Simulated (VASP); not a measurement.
A run of VASP 6.6.1:

INCAR

```
PREC     = Accurate       # precision mode
ENCUT    = 520            # plane-wave cutoff, eV
EDIFF    = 1E-7           # SCF threshold, eV
ISMEAR   = 0              # smearing method
SIGMA    = 0.1            # smearing width, eV
LREAL    = False          # projectors in reciprocal space
LASPH    = True           # aspherical terms in the spheres
NELM     = 100            # most SCF steps
ALGO     = Normal         # electronic algorithm
ISIF     = 2              # what is computed and relaxed
LWAVE    = False          # write WAVECAR
LCHARG   = False          # write CHGCAR
GGA      = PE             # functional
NBANDS   = 33             # bands
```

Contents of KPOINTS:

```
regular mesh
0
Gamma
  4 3 4
```

POSCAR

```
ScRu
1.0
    4.0689160000      0.1770240000     -0.3013380000
    0.1544290000      4.7791790000     -0.3077390000
    0.6621370000      0.9870330000      3.6103560000
Sc Ru
2 2
Direct
    0.4530770590      0.7709268908      0.5452693876
    0.3131637933      0.2071450849      0.9275627590
    0.7709561008      0.2710473913      0.3635392805
    0.9120387281      0.8143931292      0.9773915518
```

Potentials or basis: VASP PAW PBE potentials, release 64 (Sc_sv, Ru_pv).

The run is started by

```bash
$ cat potpaw_PBE.64/Sc_sv/POTCAR potpaw_PBE.64/Ru_pv/POTCAR > POTCAR
$ mpirun -np 1 vasp_std > vasp.out
```

Hardware: 1 thread of AMD EPYC 7R43 64-Core Processor (Zen 3) (shared host).

Task: How long does it take, and how much memory?

Result: Wall time 2.5 min on 1 thread of AMD EPYC 7R43 64-Core Processor (Zen 3) (shared host), peak memory 0.17 GiB. Counts: scf iterations 17, k points 26.
